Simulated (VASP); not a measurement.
These are PBE GGA, VASP's PBE PAW potentials (set 64) (plane waves; VASP) values and carry that method's errors.

VASP ran on this input.

### KPOINTS
```
Automatic mesh
0
Gamma
14 14 14
0 0 0
```

POSCAR:
```
Au
1
    0.0000000000     2.0772652822     2.0461063030
    2.0461063030     0.0000000000     2.0461063030
    2.0461063030     2.0772652822     0.0000000000
Au
1
Direct
  0.0000000000   0.0000000000   0.0000000000
```

**INCAR**
```
LCHARG = .False.
SIGMA = 0.1   ! width (eV)
GGA = PE
PREC = Accurate
NELM = 100   ! most electronic steps
LWAVE = .False.
ISIF = 2   ! forces and stress, cell fixed
LMAXMIX = 6   ! l cut-off of mixed one-centre charges
LREAL = .False.   ! projection in real space or not
ISMEAR = 1
SYSTEM = Au
LASPH = .True.
ENCUT = 480   ! plane-wave cut-off (eV)
EDIFF = 1E-7   ! SCF stop (eV)
ALGO = Normal
```

POTCAR, in this order: Au (PBE.64 set). Program: vasp_std.

Unless said otherwise, spin-orbit coupling is left out, though it shifts the bands of the heavy elements here.

Question: Estimate the energy per atom (σ→0), pressure, band gap (on the k-mesh).

Answer: 
| Item | Result |
|---|---|
| energy per atom (σ→0) | -3.210 eV/atom |
| band gap (on the k-mesh) | none (metal, semimetal or under 0.01 eV) |
| pressure | 4.70 GPa |

File OSZICAR:
```
...
DAV:   5    -0.347506557893E+01   -0.62433E-05   -0.62436E-05  5008   0.771E-02    0.884E+00
DAV:   6    -0.323020805530E+01    0.24486E+00   -0.79926E-01  4474   0.875E+00    0.565E+00
DAV:   7    -0.321193904900E+01    0.18269E-01   -0.75965E-02  4727   0.267E+00    0.269E+00
DAV:   8    -0.320986442860E+01    0.20746E-02   -0.15916E-03  4655   0.412E-01    0.228E-01
DAV:   9    -0.320985414713E+01    0.10281E-04   -0.54313E-06  4871   0.258E-02    0.156E-02
DAV:  10    -0.320985996944E+01   -0.58223E-05   -0.26741E-06  4874   0.210E-02    0.235E-03
DAV:  11    -0.320985988907E+01    0.80374E-07   -0.36866E-08  3367   0.184E-03
   1 F= -.32098599E+01 E0= -.32099785E+01  d E =0.355964E-03
```

The compound is Au in the fcc structure. This cell was strained or had an atom moved on purpose.
